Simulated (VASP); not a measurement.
**How a change of volume changes GaSb (F-43m)**

Strain engineering needs slopes: what does a change of volume do to the lattice and the band edges of GaSb?

Program: VASP 6.6.1. Level of theory: PBEsol; plane waves and PAW (Ga_d, Sb), in the first sound run; inputs show where later runs differ. Results are calculated unless marked as measured.

## (1) The structure

It takes space group F-43m (No. 216, cubic). Conventional cell: a = 6.096 Å, b = 6.096 Å, c = 6.096 Å, α = 90.00°, β = 90.00°, γ = 90.00°. Nearest to Ga lie 4 Sb at 2.64 Å. Sb has 4 Ga at 2.64 Å nearest. Farther neighbours are not listed.

Coordinates:

```cif
data_structure
_symmetry_space_group_name_H-M 'F-43m'
_symmetry_Int_Tables_number 216
_cell_length_a 6.0960
_cell_length_b 6.0960
_cell_length_c 6.0960
_cell_angle_alpha 90.000
_cell_angle_beta 90.000
_cell_angle_gamma 90.000
_cell_volume 226.53
loop_
_atom_site_label
_atom_site_type_symbol
_atom_site_symmetry_multiplicity
_atom_site_Wyckoff_symbol
_atom_site_fract_x
_atom_site_fract_y
_atom_site_fract_z
_atom_site_occupancy
Ga1 Ga 4 a 0.00000 0.00000 0.00000 1
Sb1 Sb 4 d 0.25000 0.25000 0.75000 1
```

## (2) Relax the crystal, PBEsol

The series starts from the cell that this level prefers, so that zero strain is near zero stress.

Level: PBEsol; plane waves and PAW (Ga_d, Sb).

File INCAR:

```
SYSTEM = GaSb
PREC = Accurate
ENCUT = 450
EDIFF = 1E-07
NELM = 120
ISMEAR = 0
SIGMA = 0.02
LREAL = .FALSE.
ALGO = Normal
GGA = PS
NBANDS = 15
LASPH = .TRUE.
LORBIT = 11
LWAVE = .FALSE.
LCHARG = .FALSE.
KPAR = 16
IBRION = 2
NSW = 40
ISIF = 3
EDIFFG = -0.005
POTIM = 0.4
```

File POSCAR:

```
GaSb
1.0
    0.0000000000      3.0480000000      3.0480000000
    3.0480000000      0.0000000000      3.0480000000
    3.0480000000      3.0480000000      0.0000000000
Ga Sb
1 1
Direct
    0.0000000000      0.0000000000      0.0000000000
    0.2500000000      0.2500000000      0.2500000000
```

File KPOINTS:

```
Automatic mesh
0
Gamma
9 9 9
0 0 0
```

PAW data sets: Ga_d and Sb (PBE family, release 64).

Command:

```bash
> mpirun -np 16 vasp_std
```

Output:

```text
[banner, memory and clock lines left out]
running   16 mpi-ranks, on    1 nodes
[...]
|                                                                             |
|           W    W    AA    RRRRR   N    N  II  N    N   GGGG   !!!           |
|           W    W   A  A   R    R  NN   N  II  NN   N  G    G  !!!           |
|           W    W  A    A  R    R  N N  N  II  N N  N  G       !!!           |
|           W WW W  AAAAAA  RRRRR   N  N N  II  N  N N  G  GGG   !            |
|           WW  WW  A    A  R   R   N   NN  II  N   NN  G    G                |
|           W    W  A    A  R    R  N    N  II  N    N   GGGG   !!!           |
|                                                                             |
|     For optimal performance we recommend to set                             |
|       NCORE = 2 up to number-of-cores-per-socket                            |
|     NCORE specifies how many cores store one orbital (NPAR=cpu/NCORE).      |
|     This setting can greatly improve the performance of VASP for DFT.       |
[...]
DAV:  13    -0.815028012922E+01    0.19922E-07   -0.42437E-08   910   0.145E-03
   1 F= -.81502801E+01 E0= -.81502785E+01  d E =-.815028E+01
[...]
N       E                     dE             d eps       ncg     rms          rms(c)
DAV:   1    -0.816106315618E+01   -0.10783E-01   -0.13185E-01  1316   0.603E+00    0.575E-01
DAV:   2    -0.815304126665E+01    0.80219E-02   -0.14385E-02  1295   0.220E+00    0.264E-01
DAV:   3    -0.815105582180E+01    0.19854E-02   -0.21951E-03  1330   0.753E-01    0.596E-02
DAV:   4    -0.815084330785E+01    0.21251E-03   -0.23662E-04  1220   0.204E-01    0.201E-02
DAV:   5    -0.815082408184E+01    0.19226E-04   -0.14867E-05  1317   0.457E-02    0.562E-03
DAV:   6    -0.815082352619E+01    0.55566E-06   -0.22602E-06  1323   0.248E-02    0.246E-03
DAV:   7    -0.815082362907E+01   -0.10288E-06   -0.24118E-07  1134   0.556E-03    0.107E-03
DAV:   8    -0.815082367716E+01   -0.48085E-07   -0.26029E-08   721   0.125E-03
   2 F= -.81508237E+01 E0= -.81508002E+01  d E =-.543548E-03
 trial-energy change:   -0.000544  1 .order   -0.000568   -0.001140    0.000003
 step:   0.9969(harm=  0.9973)  dis= 0.00000  next Energy=    -8.150824 (dE=-0.544E-03)
 reached required accuracy - stopping structural energy minimisation
```

Wall time 6.8 s (16 MPI ranks of Intel Xeon 6975P-C (Granite Rapids), shared host); peak memory 3.1 GiB; 73 s of CPU time.

Lines that name or quote the potential files are left out of all logs, and their timing lines are given in words.

OUTCAR, selected parts (step 2):

```text
  Total       -0.0003826     -0.0003826     -0.0003826     -0.0000000     -0.0000000     -0.0000000
  in kB       -0.0107370     -0.0107370     -0.0107370     -0.0000000     -0.0000000     -0.0000000
  external PRESSURE =      -0.0107370 kB  Pullay stress =       0.0000000 kB

 POSITION                                       TOTAL-FORCE (eV/Angst)
 -----------------------------------------------------------------------------------
      3.05625      0.00000      3.05625        -0.000000     -0.000000      0.000000
      1.52813      1.52813      1.52813         0.000000      0.000000     -0.000000
 -----------------------------------------------------------------------------------
    total drift:                                0.000000      0.000000      0.000000

  FREE ENERGIE OF THE ION-ELECTRON SYSTEM (eV)
  ---------------------------------------------------
  free  energy   TOTEN  =        -8.1508236772 eV

  energy  without entropy=       -8.1507766538  energy(sigma->0) =       -8.15080017

 reached required accuracy - stopping structural energy minimisation

[... 3 further parts left out ...]
[key lines of the parts left out:]
E-fermi :   4.7709
```

Numbers from this step:

| Property | Result |
| --- | --- |
| energy(sigma→0) of the program | -8.1508 eV |
| stress, compression positive | xx, yy, zz 0.00, 0.00, 0.00 GPa |
| volume | 57.095 Å³ |
| ionic steps | 2 |

## (3) Relax at fixed volume, PBEsol

One member in full: the volume is scaled by 1.015, and the cell is held.

Level: PBEsol; plane waves and PAW (Ga_d, Sb).

Changes to INCAR since step 2:

```diff
@@ -15,7 +15,8 @@
 LCHARG = .FALSE.
-KPAR = 16
+KPAR = 4
 IBRION = 2
 NSW = 40
-ISIF = 3
-EDIFFG = -0.005
+ISIF = 2
+EDIFFG = -0.004
 POTIM = 0.4
+MAXMIX = 40
```

File POSCAR:

```
GaSb
1.0
    0.0000000000      3.0714580770      3.0714580770
    3.0714580770      0.0000000000      3.0714580770
    3.0714580770      3.0714580770      0.0000000000
Ga Sb
1 1
Direct
    0.0000000000      0.0000000000      0.0000000000
    0.2500000000      0.2500000000      0.2500000000
```

KPOINTS is that of step 2.

Command:

```bash
> mpirun -np 4 vasp_std
```

Output:

```text
[banner, memory and clock lines left out]
running    4 mpi-ranks, on    1 nodes
[...]
[... a notice as in an earlier step ...]

 LDA part: xc-table for (Slater+PW92), standard interpolation
 POSCAR, INCAR and KPOINTS ok, starting setup
[...]
entering main loop
       N       E                     dE             d eps       ncg     rms          rms(c)
DAV:   1     0.739592983106E+02    0.73959E+02   -0.80198E+03  1066   0.134E+03
DAV:   2    -0.281988445131E+01   -0.76779E+02   -0.73566E+02  1211   0.277E+02
DAV:   3    -0.815390216115E+01   -0.53340E+01   -0.53078E+01  1225   0.628E+01
DAV:   4    -0.824430368565E+01   -0.90402E-01   -0.90387E-01  1338   0.927E+00
[...]
DAV:  11    -0.814944551516E+01   -0.95475E-05   -0.12806E-05  1169   0.258E-02    0.431E-03
DAV:  12    -0.814944566640E+01   -0.15124E-06   -0.50565E-07  1365   0.693E-03    0.734E-04
DAV:  13    -0.814944567288E+01   -0.64783E-08   -0.41789E-08   910   0.144E-03
   1 F= -.81494457E+01 E0= -.81494245E+01  d E =-.814945E+01
[...]
reached required accuracy - stopping structural energy minimisation
```

Wall time 4.4 s (4 MPI ranks); peak memory 0.68 GiB.

From OUTCAR (step 3):

```text
  Total       -0.2638973     -0.2638973     -0.2638973      0.0000000      0.0000000     -0.0000000
  in kB       -7.2959476     -7.2959476     -7.2959476      0.0000000      0.0000000     -0.0000000
  external PRESSURE =      -7.2959476 kB  Pullay stress =       0.0000000 kB

 POSITION                                       TOTAL-FORCE (eV/Angst)
 -----------------------------------------------------------------------------------
      0.00000      0.00000      0.00000        -0.000000     -0.000000     -0.000000
      1.53573      1.53573      1.53573         0.000000      0.000000      0.000000
 -----------------------------------------------------------------------------------
    total drift:                               -0.000000     -0.000000      0.000000

  FREE ENERGIE OF THE ION-ELECTRON SYSTEM (eV)
  ---------------------------------------------------
  free  energy   TOTEN  =        -8.1494456729 eV

  energy  without entropy=       -8.1494033513  energy(sigma->0) =       -8.14942451

[... 2 parts as in an earlier step ...]

[... 2 further parts left out ...]
[key lines of the parts left out:]
E-fermi :   4.6137
```

This run gave:

```
energy(sigma→0) of the program : -8.1494 eV
stress, compression positive   : xx, yy, zz -0.73, -0.73, -0.73 GPa
ionic steps                    : 1
```

## (4) Band edges, TB-mBJ with spin-orbit coupling

Short lines in KPOINTS_OPT sample the zone centre, for masses, and the other valleys.

Level: TB-mBJ, spin-orbit coupling; plane waves and PAW (Ga_d, Sb).

TB-mBJ has no energy functional, so the total energy, stress and pressure in this output mean nothing.

File INCAR:

```
SYSTEM = GaSb
PREC = Accurate
ENCUT = 450
EDIFF = 1E-06
NELM = 150
ISMEAR = 0
SIGMA = 0.02
LREAL = .FALSE.
ALGO = Normal
METAGGA = MBJ
LASPH = .TRUE.
LNONCOLLINEAR = .TRUE.
MAGMOM = 0 0 0 0 0 0
NBANDS = 28
GGA_COMPAT = .FALSE.
LSORBIT = .TRUE.
LWAVE = .FALSE.
LCHARG = .FALSE.
KPAR = 4
```

POSCAR is that of step 3.

File KPOINTS:

```
Automatic mesh
0
Gamma
7 7 7
0 0 0
```

File KPOINTS_OPT:

```
Line mode
6
Line-mode
Reciprocal
  0.00000000   0.00000000   0.00000000
  0.02444189   0.02444189  -0.00000000

  0.00000000   0.00000000   0.00000000
 -0.00000000  -0.02444189  -0.02444189

  0.31000000   0.31000000   0.00000000
  0.50000000   0.50000000   0.00000000

  0.00000000   0.31000000   0.31000000
  0.00000000   0.50000000   0.50000000

  0.45000000   0.45000000   0.45000000
  0.50000000   0.50000000   0.50000000

  0.45000000   0.00000000   0.00000000
  0.50000000   0.00000000   0.00000000

  0.42500000   0.42500000   0.00000000
  0.42500000   0.44944189   0.02444189

  0.50000000   0.50000000   0.50000000
  0.48271698   0.51728302   0.50000000
```

Command:

```bash
> mpirun -np 4 vasp_ncl
```

Output:

```text
[banner, memory and clock lines left out]
running    4 mpi-ranks, on    1 nodes
[...]
[... a notice as in an earlier step ...]

 LDA part: xc-table for (None), standard interpolation
 POSCAR, INCAR and KPOINTS ok, starting setup
[...]
entering main loop
       N       E                     dE             d eps       ncg     rms          rms(c)
DAV:   1     0.526653934283E+03    0.52665E+03   -0.75720E+03  1748   0.147E+03
DAV:   2     0.423860343614E+03   -0.10279E+03   -0.98555E+02  1844   0.362E+02
DAV:   3     0.411520434789E+03   -0.12340E+02   -0.12193E+02  2032   0.104E+02
DAV:   4     0.411155494085E+03   -0.36494E+00   -0.36405E+00  1992   0.194E+01
[...]
DAV:  24     0.412654218331E+03    0.46564E-04   -0.26833E-09   856   0.462E-04    0.499E-05
DAV:  25     0.412654228065E+03    0.97343E-05   -0.84807E-10   856   0.290E-04    0.316E-05
DAV:  26     0.412654228770E+03    0.70507E-06   -0.25252E-10   856   0.176E-04
   1 F= 0.41265423E+03 E0= 0.41265423E+03  d E =-.218178E-29  mag=    -0.0000    -0.0000    -0.0000
 Start KPOINTS_OPT (optional k-point list driver)
k-point batch [1-30\48]
       N       E                     dE             ncg
DAV:   1     0.525398919408E+03   -0.75611E+04     1724
DAV:   2    -0.259438713075E+04   -0.31198E+04     1828
DAV:   3    -0.299569779723E+04   -0.40131E+03     2080
DAV:   4    -0.300925284152E+04   -0.13555E+02     1976
DAV:   5    -0.300961219520E+04   -0.35935E+00     2068
DAV:   6    -0.300963005087E+04   -0.17856E-01     2332
DAV:   7    -0.300963029523E+04   -0.24436E-03     2116
DAV:   8    -0.300963029755E+04   -0.23148E-05     1632
DAV:   9    -0.300963029780E+04   -0.25871E-06     1240
k-point batch [31-48\48]
       N       E                     dE             ncg
DAV:   1     0.555490097611E+04   -0.79210E+04     1036
DAV:   2     0.362844484898E+04   -0.19265E+04     1108
DAV:   3     0.339949148479E+04   -0.22895E+03     1220
DAV:   4     0.339272165477E+04   -0.67698E+01     1180
DAV:   5     0.339255920741E+04   -0.16245E+00     1228
DAV:   6     0.339254860941E+04   -0.10598E-01     1496
DAV:   7     0.339254852657E+04   -0.82836E-04     1232
DAV:   8     0.339254852558E+04   -0.99548E-06      908
```

Wall time 58 s (4 MPI ranks); peak memory 1.4 GiB; 3.8 min of CPU time.

From OUTCAR (step 4):

```text
  LATTYP: Found a face centered cubic cell.
 ALAT       =     6.1429161540

 Subroutine GETGRP returns: Found 24 space group operations
 (whereof 24 operations were pure point group operations)

The static configuration has the point symmetry T_d .

 Found     30 irreducible k-points:

   k-points           NKPTS =     30   k-points in BZ     NKDIM =     30   number of bands    NBANDS=     28

   dimension x,y,z NGX =    30 NGY =   30 NGZ =   30
   dimension x,y,z NGXF=    60 NGYF=   60 NGZF=   60

   ENCUT  =  450.0 eV  33.07 Ry    5.75 a.u.   7.51  7.51  7.51*2*pi/ulx,y,z

   NELECT =      18.0000    total number of electrons

 E-fermi :   5.0497

 k-point     1 :       0.0000    0.0000    0.0000
  band No.  band energies     occupation
    ...
     14       4.2262      1.00000
     15       4.8966      1.00000
     16       4.8966      1.00000
     17       4.8966      1.00000
     18       4.8966      1.00000
     19       5.4565      0.00000
     20       5.4565      0.00000
     21       7.6602      0.00000
     22       7.6602      0.00000
     23       7.8488      0.00000
    ...

 k-point     2 :       0.1429    0.0000    0.0000
  band No.  band energies     occupation
    ...
     14       2.6295      1.00000
     15       4.1891      1.00000
     16       4.1891      1.00000
     17       4.5990      1.00000
     18       4.5994      1.00000
     19       6.2573      0.00000
     20       6.2573      0.00000
     21       8.1211      0.00000
     22       8.1211      0.00000
     23       8.2580      0.00000
    ...

  Total      -69.1146685    -69.1146685    -69.1146685     -0.0000000      0.0000000     -0.0000000
  in kB    -1910.8079542  -1910.8079542  -1910.8079542     -0.0000000      0.0000000     -0.0000000
  external PRESSURE =   -1910.8079542 kB  Pullay stress =       0.0000000 kB

 POSITION                                       TOTAL-FORCE (eV/Angst)
 -----------------------------------------------------------------------------------
      0.00000      0.00000      0.00000         0.000000      0.000000      0.000000
      1.53573      1.53573      1.53573        -0.000000     -0.000000     -0.000000
 -----------------------------------------------------------------------------------
    total drift:                                0.000002      0.000002      0.000002

  FREE ENERGIE OF THE ION-ELECTRON SYSTEM (eV)
  ---------------------------------------------------
  free  energy   TOTEN  =       412.6542287704 eV

  energy  without entropy=      412.6542287704  energy(sigma->0) =      412.65422877

 Spin-Orbit-Coupling matrix elements
 Ion:    1  E_soc:     -0.0116193
 Ion:    2  E_soc:     -0.1188167

[... 1 part as in an earlier step ...]

[... 7 further parts left out ...]
```

## (5) Band edges, r2SCAN

Short lines in KPOINTS_OPT sample the zone centre, for masses, and the other valleys.

Level: r2SCAN; plane waves and PAW (Ga_d, Sb).

File INCAR:

```
SYSTEM = GaSb
PREC = Accurate
ENCUT = 450
EDIFF = 1E-06
NELM = 100
ISMEAR = 0
SIGMA = 0.02
LREAL = .FALSE.
ALGO = Normal
METAGGA = R2SCAN
LASPH = .TRUE.
NBANDS = 14
LWAVE = .FALSE.
LCHARG = .FALSE.
KPAR = 4
```

POSCAR is that of step 4.

KPOINTS is that of step 4.

KPOINTS_OPT is that of step 4.

Command:

```bash
> mpirun -np 4 vasp_std
```

Output:

```text
[... set-up lines as in an earlier step ...]
 entering main loop
       N       E                     dE             d eps       ncg     rms          rms(c)
DAV:   1     0.440429157426E+02    0.44043E+02   -0.82497E+03   568   0.148E+03
DAV:   2    -0.338543485800E+02   -0.77897E+02   -0.75041E+02   632   0.289E+02
DAV:   3    -0.393318453883E+02   -0.54775E+01   -0.54617E+01   686   0.684E+01
DAV:   4    -0.394269029816E+02   -0.95058E-01   -0.95043E-01   664   0.102E+01
[...]
DAV:  12    -0.375936473993E+02   -0.10674E-06   -0.15510E-05   662   0.620E-02    0.607E-03
DAV:  13    -0.375936441060E+02    0.32932E-05   -0.61062E-06   626   0.483E-02    0.852E-04
DAV:  14    -0.375936443020E+02   -0.19601E-06   -0.36241E-07   316   0.780E-03
   1 F= -.37593644E+02 E0= -.37593644E+02  d E =-.549222E-14
 Start KPOINTS_OPT (optional k-point list driver)
k-point batch [1-20\48]
       N       E                     dE             ncg
DAV:   1    -0.298286654897E+03   -0.43880E+04      560
DAV:   2    -0.194026245824E+04   -0.16420E+04      596
DAV:   3    -0.206536768000E+04   -0.12511E+03      680
DAV:   4    -0.206799830610E+04   -0.26306E+01      624
DAV:   5    -0.206806082021E+04   -0.62514E-01      692
DAV:   6    -0.206806349327E+04   -0.26731E-02      760
DAV:   7    -0.206806351119E+04   -0.17917E-04      660
DAV:   8    -0.206806351143E+04   -0.24472E-06      412
[...]
k-point batch [41-48\48]
       N       E                     dE             ncg
DAV:   1     0.577854760293E+04   -0.42965E+04      224
DAV:   2     0.514807316710E+04   -0.63047E+03      236
DAV:   3     0.510353490293E+04   -0.44538E+02      254
DAV:   4     0.510268838534E+04   -0.84652E+00      314
DAV:   5     0.510266931369E+04   -0.19072E-01      276
DAV:   6     0.510266826141E+04   -0.10523E-02      354
DAV:   7     0.510266825328E+04   -0.81322E-05      266
DAV:   8     0.510266825280E+04   -0.47748E-06      258
```

Run time: 17 s. Hardware: 4 MPI ranks; peak memory 0.68 GiB.

OUTCAR, selected parts (step 5):

```text
  Total       -0.0995370     -0.0995370     -0.0995370      0.0000000      0.0000000      0.0000000
  in kB       -2.7518929     -2.7518929     -2.7518929      0.0000000      0.0000000      0.0000000
  external PRESSURE =      -2.7518929 kB  Pullay stress =       0.0000000 kB

 POSITION                                       TOTAL-FORCE (eV/Angst)
 -----------------------------------------------------------------------------------
      0.00000      0.00000      0.00000         0.000000      0.000000      0.000000
      1.53573      1.53573      1.53573        -0.000000     -0.000000     -0.000000
 -----------------------------------------------------------------------------------
    total drift:                               -0.000012     -0.000012     -0.000012

  FREE ENERGIE OF THE ION-ELECTRON SYSTEM (eV)
  ---------------------------------------------------
  free  energy   TOTEN  =       -37.5936443020 eV

  energy  without entropy=      -37.5936443020  energy(sigma->0) =      -37.59364430

[... 1 part as in an earlier step ...]

[... 2 further parts left out ...]
[key lines of the parts left out:]
E-fermi :   4.6596
```

Read from the output:

| Quantity | Value |
| --- | --- |
| energy(sigma→0) of the program | -37.5936 eV |
| stress, compression positive | xx, yy, zz -0.28, -0.28, -0.28 GPa |

The run ends at a pressure of -0.28 GPa.

(Continued in part 2 of 2.)

[Lines on the potential files, build, host, timing and source positions are cut from VASP's logs without a mark.]

[Logs are printed without paths, hosts, clocks, repeated set-up lines and the standing remarks that a program may print on its own settings, such as how far it seeks lower states.]

[Hosts, paths, dates, database ids (printed as entryN), source tags and the programs' standing remarks are cut or masked in the printed files.]

[In band tables of VASP the shares of atoms and orbitals are scaled to a sum of 1 inside the atoms' spheres.]
